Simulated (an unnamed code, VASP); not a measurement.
# Cross-check of GeH (honeycomb Ge sheet capped with H on both sides) between VASP and the unnamed code, part 2 of 2

One calculation is typed for both programs; each brings its own data sets. How far apart do they land? Of the first pair: The structure shown is the end of the unnamed-code relaxation below.

VASP 6.6.1 and the unnamed code.

So far. Step 4 (Comparison): The largest component of a force difference here is 26 meV/Å. A gap on the mesh is an upper bound, since the band edges may lie between its points. Where the cell holds vacuum, a pressure given here is an average over it and none of the material.

**6. VASP: single point, PBE, start cell, pair 2**

Level of this step: PBE; plane waves and PAW (Ge_d, H) (VASP).

The same cell, functional, mesh and smearing now go to VASP, with its own data sets.

Contents of INCAR:

```
SYSTEM = GeH
PREC = Accurate
ENCUT = 410
EDIFF = 1E-06
NELM = 120
ISMEAR = -1
SIGMA = 0.05
LREAL = .FALSE.
ALGO = Normal
GGA = PE
NBANDS = 21
LORBIT = 11
LWAVE = .FALSE.
LCHARG = .FALSE.
ISIF = 2
LASPH = .TRUE.
GGA_COMPAT = .FALSE.
EFERMI = MIDGAP
```

Contents of POSCAR:

```
GeH
1.0
    4.3096530000      0.0000000000      0.0000000000
   -2.1548260000      3.7322690000      0.0000000000
    0.0000000000      0.0000000000     16.5200000000
Ge H
2 2
Direct
    0.3333336994      0.6666668215      0.5151331719
    0.6666670328      0.3333334881      0.4848668281
    0.3333336994      0.6666668215      0.6065375303
    0.6666670328      0.3333334881      0.3934624697
```

Contents of KPOINTS:

```
Automatic mesh
0
Gamma
5 5 1
0 0 0
```

Potentials, in the order of the species: Ge_d and H (PBE family, release 64).

Launch:

```
$ mpirun -np 1 vasp_std
```

Numbers of over 12 decimals in the logs are rounded to 6 here.

The program printed:

```text
[... set-up lines as in an earlier step ...]
 entering main loop
       N       E                     dE             d eps       ncg     rms          rms(c)
DAV:   1     0.168961654814E+03    0.16896E+03   -0.13995E+04   250   0.149E+03
DAV:   2     0.613373835034E+01   -0.16283E+03   -0.15866E+03   260   0.308E+02
DAV:   3    -0.150755377873E+02   -0.21209E+02   -0.21142E+02   290   0.125E+02
DAV:   4    -0.158093990334E+02   -0.73386E+00   -0.73324E+00   248   0.281E+01
[...]
DAV:  19    -0.150936507797E+02   -0.10668E-04   -0.88507E-07   183   0.441E-03    0.666E-04
DAV:  20    -0.150936527847E+02   -0.20050E-05   -0.77795E-08   179   0.186E-03    0.494E-04
DAV:  21    -0.150936535872E+02   -0.80251E-06   -0.52907E-08   138   0.133E-03
   1 F= -.15093654E+02 E0= -.15090231E+02  d E =-.684603E-02
```

OUTCAR, selected parts (step 6):

```text
  Total       -2.0578007     -2.0578008      2.7169736     -0.0000003      0.0000000      0.0000000
  in kB      -12.4076238    -12.4076239     16.3821431     -0.0000017      0.0000000      0.0000000
  external PRESSURE =      -2.8110349 kB  Pullay stress =       0.0000000 kB

 POSITION                                       TOTAL-FORCE (eV/Angst)
 -----------------------------------------------------------------------------------
      0.00000      2.48818      8.51000        -0.000000     -0.000000      0.071738
      2.15483      1.24409      8.01000         0.000000     -0.000000     -0.071738
      0.00000      2.48818     10.02000        -0.000000     -0.000000      0.822068
      2.15483      1.24409      6.50000         0.000000      0.000000     -0.822068
 -----------------------------------------------------------------------------------
    total drift:                               -0.001531     -0.000711      0.000000

  FREE ENERGIE OF THE ION-ELECTRON SYSTEM (eV)
  ---------------------------------------------------
  free  energy   TOTEN  =       -15.0936535872 eV

  energy  without entropy=      -15.0868075565  energy(sigma->0) =      -15.09023057

[... 3 further parts left out ...]
[key lines of the parts left out:]
E-fermi :  -3.7722
```

**7. Differences**

What differs besides the data sets and the points named for the pairs above, as far as they apply: the cutoff is 420 eV in the unnamed code and 410 eV in VASP. Total energies have different zeros and are not compared.

Forces (eV/Å; atoms numbered as in POSCAR):

```
atom       unnamed x, y, z          VASP x, y, z
 Ge1   0.000, 0.000, 0.043   0.000, 0.000, 0.072
 Ge2  0.000, 0.000, -0.043  0.000, 0.000, -0.072
  H3   0.000, 0.000, 0.847   0.000, 0.000, 0.822
  H4  0.000, 0.000, -0.847  0.000, 0.000, -0.822
```

The forces differ by 16 meV/Å r.m.s., which is 4.7 % of the r.m.s. force of 0.337 eV/Å (both taken over all components). Where the cell holds vacuum, a pressure given here is an average over it and none of the material.

**8. The unnamed code: relaxation, PBE**

This run makes the geometry at which the two programs are then compared.

The structure compared here is the end of the unnamed-code relaxation.

This is the run of step 5 again, met here at its other cell.

**9. VASP: single point, PBE, cell relaxed in part, pair 3**

The same cell, functional, mesh and smearing now go to VASP, with its own data sets.

Edit INCAR of step 6 so:

```diff
@@ -2,3 +2,3 @@
 PREC = Accurate
-ENCUT = 410
+ENCUT = 500
 EDIFF = 1E-06
```

Contents of POSCAR:

```
GeH
1.0
    4.0736725744     -0.0000002729      0.0000000000
   -2.0368360509      3.5279040726      0.0000000000
    0.0000000000      0.0000000000     16.5200000000
Ge H
2 2
Direct
    0.3333333333      0.6666666667      0.5221290336
    0.6666666666      0.3333333334      0.4778709664
    0.3333333333      0.6666666667      0.6161057529
    0.6666666666      0.3333333334      0.3838942471
```

KPOINTS is that of step 6.

Launch:

```
$ mpirun -np 1 vasp_std
```

The program printed:

```text
[... set-up lines as in an earlier step ...]
 entering main loop
       N       E                     dE             d eps       ncg     rms          rms(c)
DAV:   1     0.195670746996E+03    0.19567E+03   -0.15139E+04   239   0.176E+03
DAV:   2     0.133463363905E+02   -0.18232E+03   -0.17308E+03   236   0.370E+02
DAV:   3    -0.148109967414E+02   -0.28157E+02   -0.28024E+02   311   0.142E+02
DAV:   4    -0.159176081177E+02   -0.11066E+01   -0.11056E+01   243   0.332E+01
[...]
DAV:  19    -0.153619539291E+02   -0.36913E-05   -0.19521E-07   227   0.263E-03    0.331E-04
DAV:  20    -0.153619569964E+02   -0.30672E-05   -0.19068E-07   193   0.231E-03    0.247E-04
DAV:  21    -0.153619570560E+02   -0.59627E-07   -0.37309E-09   176   0.726E-04
   1 F= -.15361957E+02 E0= -.15361954E+02  d E =-.601511E-05
```

Parts of OUTCAR (step 9):

```text
  Total       -0.0990279     -0.0990279     -0.1869722      0.0000000     -0.0000000     -0.0000000
  in kB       -0.6682752     -0.6682752     -1.2617540      0.0000000     -0.0000000     -0.0000000
  external PRESSURE =      -0.8661015 kB  Pullay stress =       0.0000000 kB

 POSITION                                       TOTAL-FORCE (eV/Angst)
 -----------------------------------------------------------------------------------
      0.00000      2.35194      8.62557        -0.000000      0.000000      0.046746
      2.03684      1.17597      7.89443         0.000000     -0.000000     -0.046746
      0.00000      2.35194     10.17807        -0.000000     -0.000000     -0.042625
      2.03684      1.17597      6.34193        -0.000000      0.000000      0.042625
 -----------------------------------------------------------------------------------
    total drift:                                0.000000     -0.000000     -0.000000

  FREE ENERGIE OF THE ION-ELECTRON SYSTEM (eV)
  ---------------------------------------------------
  free  energy   TOTEN  =       -15.3619570560 eV

  energy  without entropy=      -15.3619510409  energy(sigma->0) =      -15.36195405

[... 1 part as in an earlier step ...]

[... 2 further parts left out ...]
[key lines of the parts left out:]
E-fermi :  -2.5337
```

**10. Differences**

The two programs side by side:

```
              quantity  unnamed  VASP  difference
        pressure (GPa)   -0.02  -0.09       +0.06
gap on the k mesh (eV)   0.987  0.993      -0.006
```

Forces (eV/Å; atoms numbered as in POSCAR):

```
atom       unnamed x, y, z          VASP x, y, z
 Ge1   0.000, 0.000, 0.025   0.000, 0.000, 0.047
 Ge2  0.000, 0.000, -0.025  0.000, 0.000, -0.047
  H3  0.000, 0.000, -0.017  0.000, 0.000, -0.043
  H4   0.000, 0.000, 0.017   0.000, 0.000, 0.043
```

The forces differ by 14 meV/Å r.m.s., which is 53.2 % of the r.m.s. force of 0.026 eV/Å (both taken over all components). A gap on the mesh is an upper bound, since the band edges may lie between its points. Where the cell holds vacuum, a pressure given here is an average over it and none of the material.

**11. Outcome**

```yaml
r_m_s_force_difference_single_point_pbe_cell_relaxed_in_part_pair_1: 14 meV/Å
r_m_s_force_difference_single_point_pbe_start_cell_pair_2: 4.7 % of the r.m.s. force
r_m_s_force_difference_single_point_pbe_cell_relaxed_in_part_pair_3: 14 meV/Å
```

What this shows: The r.m.s. force difference is 4.7 % of the r.m.s. force (single point, PBE, start cell, pair 2), beyond the 3 % picked in this series as the mark of a large difference. What causes the difference of the single point, PBE, cell relaxed in part, pair 1 pair stays open here. What causes the difference of the single point, PBE, start cell, pair 2 pair stays open here. What causes the difference of the single point, PBE, cell relaxed in part, pair 3 pair stays open here. 1 further pair of this series is not shown here. How closely two codes agree says nothing of how well the functional describes the real material.

[Lines on the potential files, build, host, timing and source positions are cut from VASP's logs without a mark.]

[Logs are printed without paths, hosts, clocks, repeated set-up lines and the standing remarks that a program may print on its own settings, such as how far it seeks lower states.]

[Hosts, paths, dates, database ids (printed as entryN), source tags and the programs' standing remarks are cut or masked in the printed files.]

[VASP runs that did not converge can be left out without a line of their own.]
